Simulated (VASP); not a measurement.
These are AM05 GGA, VASP's PBE PAW potentials (set 64) (plane waves; VASP) values and carry that method's errors.

VASP input:

INCAR:
```
PREC = Accurate
SYSTEM = LiH
LASPH = .True.   ! aspherical one-centre terms
SIGMA = 0.05   ! width (eV)
ISMEAR = 0
LWAVE = .False.
ISIF = 2
NELM = 100   ! most electronic steps
LCHARG = .False.
ENCUT = 520   ! plane-wave cut-off (eV)
ALGO = Normal   ! blocked Davidson
GGA = AM   ! AM05
EDIFF = 1E-7   ! SCF stop (eV)
LREAL = .False.
```

KPOINTS:
```
Automatic mesh
0
Gamma
11 11 11
0 0 0
```

**POSCAR**
```
LiH
2.8279020
  0.0000000000   0.7071068815   0.7071068815
  0.7071068815   0.0000000000   0.7071068815
  0.7071068815   0.7071068815   0.0000000000
Li H
1 1
Direct
  0.0000000000   0.0000000000   0.0000000000
  0.5000000000   0.5000000000   0.5000000000
```

POTCAR, in this order: Li_sv H (PBE.64 set). Program: vasp_std.

Output

### OSZICAR
```
       N       E                     dE             d eps       ncg     rms          rms(c)
DAV:   1    -0.508750605942E+00   -0.50875E+00   -0.15194E+03   690   0.592E+02
DAV:   2    -0.605654633910E+01   -0.55478E+01   -0.55478E+01   960   0.721E+01
DAV:   3    -0.617458340021E+01   -0.11804E+00   -0.11804E+00   762   0.988E+00
DAV:   4    -0.617772842185E+01   -0.31450E-02   -0.31450E-02   918   0.120E+00
DAV:   5    -0.617773747666E+01   -0.90548E-05   -0.90548E-05   792   0.604E-02    0.267E+00
DAV:   6    -0.602135779888E+01    0.15638E+00   -0.13228E-01   804   0.174E+00    0.135E+00
DAV:   7    -0.596982543670E+01    0.51532E-01   -0.16715E-01   840   0.223E+00    0.199E-01
DAV:   8    -0.597149219200E+01   -0.16668E-02   -0.63456E-03   798   0.759E-01    0.274E-02
DAV:   9    -0.597148690719E+01    0.52848E-05   -0.18391E-04   984   0.770E-02    0.134E-02
DAV:  10    -0.597148826152E+01   -0.13543E-05   -0.58485E-06   780   0.208E-02    0.237E-03
DAV:  11    -0.597148669072E+01    0.15708E-05   -0.48918E-07   798   0.868E-03    0.105E-03
DAV:  12    -0.597148546588E+01    0.12248E-05   -0.45809E-08   402   0.222E-03    0.823E-04
DAV:  13    -0.597148588708E+01   -0.42120E-06   -0.18270E-08   336   0.163E-03    0.116E-04
DAV:  14    -0.597148592535E+01   -0.38271E-07   -0.15774E-09   336   0.502E-04
   1 F= -.59714859E+01 E0= -.59714859E+01  d E =-.852504E-16
```

**OUTCAR**
```
------------------------ aborting loop because EDIFF is reached ----------------------------------------
  FORCE on cell =-STRESS in cart. coord.  units (eV):
  Direction    XX          YY          ZZ          XY          YZ          ZX
  --------------------------------------------------------------------------------------
  Total       -0.0053126     -0.0053126     -0.0053126      0.0000000     -0.0000000     -0.0000000
  in kB       -0.5322829     -0.5322829     -0.5322829      0.0000000     -0.0000000     -0.0000000
  external PRESSURE =      -0.5322829 kB  Pullay stress =       0.0000000 kB
  volume of cell :       15.99
      direct lattice vectors                 reciprocal lattice vectors
     0.000000000  1.999628964  1.999628964    -0.250046388  0.250046388  0.250046388
     1.999628964  0.000000000  1.999628964     0.250046388 -0.250046388  0.250046388
     1.999628964  1.999628964  0.000000000     0.250046388  0.250046388 -0.250046388
  FREE ENERGIE OF THE ION-ELECTRON SYSTEM (eV)
  ---------------------------------------------------
  free  energy   TOTEN  =        -5.9714859254 eV

  energy  without entropy=       -5.9714859254  energy(sigma->0) =       -5.97148593
```
(Selected blocks of OUTCAR.)

File OUTCAR:
```
 val. band max:        0.2337012722   @ k =  -0.4545   0.4545   0.0000

 cond. band min:       3.1557424663   @ k =  -0.4545   0.4545   0.0000


 Fermi energy:         0.5016754420

 k-point     1 :       0.0000    0.0000    0.0000
  band No.  band energies     occupation
      1     -43.2280      2.00000
      2      -5.2877      2.00000
      3      16.4565      0.00000
      4      18.0147      0.00000
      5      18.0147      0.00000
      6      18.0147      0.00000

 k-point     2 :       0.0909    0.0000    0.0000
  band No.  band energies     occupation
      1     -43.2240      2.00000
      2      -5.1407      2.00000
      3      15.1376      0.00000
      4      17.2020      0.00000
      5      17.6795      0.00000
      6      17.6795      0.00000

 k-point     3 :       0.1818    0.0000    0.0000
  band No.  band energies     occupation
      1     -43.2130      2.00000
      2      -4.7084      2.00000
      3      12.1584      0.00000
      4      16.0581      0.00000
      5      17.0914      0.00000
      6      17.0914      0.00000

 k-point     4 :       0.2727    0.0000    0.0000
  band No.  band energies     occupation
      1     -43.1984      2.00000
      2      -4.0265      2.00000
      3       9.1552      0.00000
      4      15.0441      0.00000
      5      16.6706      0.00000
      6      16.6706      0.00000

 k-point     5 :       0.3636    0.0000    0.0000
  band No.  band energies     occupation
      1     -43.1850      2.00000
      2      -3.2063      2.00000
      3       6.6996      0.00000
      4      14.2985      0.00000
      5      16.5230      0.00000
      6      16.5230      0.00000

 k-point     6 :       0.4545    0.0000    0.0000
  band No.  band energies     occupation
      1     -43.1770      2.00000
      2      -2.5520      2.00000
      3       5.2098      0.00000
      4      13.9077      0.00000
      5      16.5632      0.00000
      6      16.5632      0.00000
...
```

The compound is LiH in the rock salt structure. It was relaxed first, which changed the volume by -6 %.
